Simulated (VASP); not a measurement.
A cell of AlN (zinc blende) near equilibrium:

```
CELL_PARAMETERS angstrom
      0.00000     2.18877     2.18877
      2.18877     0.00000     2.18877
      2.18877     2.18877     0.00000
ATOMIC_POSITIONS crystal
  Al 0.00000 0.00000 0.00000
  N  0.25000 0.25000 0.25000
```

The numbers are results of PBEsol GGA, VASP's PBE PAW potentials (set 64) (plane waves; VASP 6.6.1), not measurements.

```tsv
run	ΔE (meV/atom)	σxx	σyy	σzz	largest shear component, with its sign (GPa)	gap (eV)
as it is	0.0	-0.13	-0.13	-0.13	0.00	3.18
after one change	11.0	-5.91	-8.38	-8.38	0.00	3.06
```
Stress is in GPa, positive when the cell is compressed; gaps are those on the k-mesh, and 0.00 means metallic.

Question: What was changed between the two runs?
A) shear strain γ_xy = -1.0 %
B) biaxial strain of +2.0 % in the yz plane
C) shear strain γ_xz = +1.5 %
D) shear strain γ_xy = +0.5 %

Answer: B, biaxial strain of +2.0 % in the yz plane

The compound is AlN in the zinc blende structure, a metastable form; wurtzite is the usual one.
